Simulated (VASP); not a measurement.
Method: PBEsol GGA, VASP's PBE PAW potentials (set 64) (plane waves; VASP).

Input for VASP

**POSCAR**
```
HfS2
1
    1.7944365043    -3.1080549880     0.0000000000
    1.7944365043     3.1080549880    -0.0000000000
   -0.0000000000    -0.0000000000     5.9232833877
Hf S
1 2
Direct
  0.0000000000   0.0000000000   0.0000000000
  0.3333330000   0.6666670000   0.2441744056
  0.6666670000   0.3333330000   0.7558255944
```

**KPOINTS**
```
Automatic mesh
0
gamma
  10 10 5
```

### INCAR
```
# general
SYSTEM  = HfS2
PREC    = Accurate
ENCUT   = 400
LREAL   = F   # projection in real space or not
LASPH   = T

# electronic loop
EDIFF   = 1E-7   # SCF stop (eV)
NELM    = 100   # most electronic steps
ALGO    = Normal   # blocked Davidson
LMAXMIX = 6   # l cut-off of mixed one-centre charges

# smearing
ISMEAR  = -5

# functional
GGA     = PS   # PBEsol

# ions
ISIF    = 2   # forces and stress, cell fixed

# output
LWAVE   = F
LCHARG  = T
LORBIT  = 11   # lm-projected
NEDOS   = 601   # DOS grid
```

POTCAR, in this order: Hf_pv S (PBE.64 set). Program: vasp_std.

The resulting files:

File OUTCAR:
```
 ion  position               nearest neighbor table
   1  0.000  0.000  0.000-   2 2.53   3 2.53   3 2.53   2 2.53   3 2.53   2 2.53
   2  0.333  0.667  0.244-   1 2.53   1 2.53   1 2.53
   3  0.667  0.333  0.756-   1 2.53   1 2.53   1 2.53
  LATTYP: Found a hexagonal cell.
 ALAT       =     3.5888728281
 C/A-ratio  =     1.6504578656
 Subroutine PRICEL returns:
 Original cell was already a primitive cell.
 Subroutine GETGRP returns: Found 12 space group operations
The static configuration has the point symmetry D_3d.
The dynamic configuration has the point symmetry D_3d.
 Subroutine INISYM returns: Found 12 space group operations
 Subroutine IBZKPT returns following result:
 Found     58 irreducible k-points:

 Following reciprocal coordinates:
            Coordinates               Weight
  0.000000  0.000000  0.000000      1.000000
  0.100000  0.000000  0.000000      6.000000
  0.200000  0.000000  0.000000      6.000000
  0.300000  0.000000  0.000000      6.000000
  0.400000  0.000000  0.000000      6.000000
  0.500000  0.000000  0.000000      3.000000
  0.100000  0.100000  0.000000      6.000000
...
```

File OSZICAR:
```
       N       E                     dE             d eps       ncg     rms          rms(c)
DAV:   1     0.801108673953E+02    0.80111E+02   -0.97616E+03  1764   0.106E+03
DAV:   2    -0.209716670701E+02   -0.10108E+03   -0.99793E+02  2245   0.233E+02
DAV:   3    -0.256233519353E+02   -0.46517E+01   -0.46423E+01  2384   0.467E+01
DAV:   4    -0.256815064509E+02   -0.58155E-01   -0.58140E-01  2389   0.596E+00
DAV:   5    -0.256826723919E+02   -0.11659E-02   -0.11658E-02  2434   0.776E-01    0.527E+01
DAV:   6    -0.241869746840E+02    0.14957E+01   -0.48709E+00  2097   0.112E+01    0.382E+01
DAV:   7    -0.241248909894E+02    0.62084E-01   -0.16851E+00  2342   0.821E+00    0.333E+00
DAV:   8    -0.240678171036E+02    0.57074E-01   -0.26363E-01  2097   0.335E+00    0.194E+00
DAV:   9    -0.240647679042E+02    0.30492E-02   -0.34102E-02  2377   0.116E+00    0.799E-01
DAV:  10    -0.240647916345E+02   -0.23730E-04   -0.27923E-03  2342   0.319E-01    0.315E-01
DAV:  11    -0.240648764647E+02   -0.84830E-04   -0.64867E-04  2342   0.153E-01    0.415E-01
DAV:  12    -0.240648154198E+02    0.61045E-04   -0.23259E-04  2181   0.867E-02    0.632E-02
DAV:  13    -0.240648169148E+02   -0.14950E-05   -0.11840E-05  2545   0.251E-02    0.520E-03
DAV:  14    -0.240648171518E+02   -0.23701E-06   -0.70270E-07  2356   0.562E-03    0.234E-03
DAV:  15    -0.240648171595E+02   -0.77061E-08   -0.69931E-08  1822   0.199E-03
   1 F= -.24064817E+02 E0= -.24064817E+02  d E =0.000000E+00
```

File OUTCAR:
```
------------------------ aborting loop because EDIFF is reached ----------------------------------------
  FORCE on cell =-STRESS in cart. coord.  units (eV):
  Direction    XX          YY          ZZ          XY          YZ          ZX
  --------------------------------------------------------------------------------------
  Total       -0.0280760     -0.0280760      0.0222367      0.0000000      0.0000000     -0.0000000
  in kB       -0.6808255     -0.6808254      0.5392279      0.0000000      0.0000000     -0.0000000
  external PRESSURE =      -0.2741410 kB  Pullay stress =       0.0000000 kB
  volume of cell :       66.07
      direct lattice vectors                 reciprocal lattice vectors
     1.794436504 -3.108054988  0.000000000     0.278639004 -0.160872315  0.000000000
     1.794436504  3.108054988  0.000000000     0.278639004  0.160872315  0.000000000
     0.000000000  0.000000000  5.923283388     0.000000000  0.000000000  0.168825284
  FREE ENERGIE OF THE ION-ELECTRON SYSTEM (eV)
  ---------------------------------------------------
  free  energy   TOTEN  =       -24.0648171595 eV

  energy  without entropy=      -24.0648171595  energy(sigma->0) =      -24.06481716

 total charge

# of ion       s       p       d       tot
------------------------------------------
    1        0.316   6.552   1.488   8.356
    2        1.337   2.409   0.000   3.746
    3        1.337   2.409   0.000   3.746
--------------------------------------------------
tot          2.991  11.371   1.488  15.849
```
(Selected blocks of OUTCAR.)

Without a dispersion term in the relaxation, distances and binding between the weakly bound layers, chains or molecules are unreliable, and so is what depends on them.

The compound is HfS2 in the 1T layered structure. It was relaxed first.
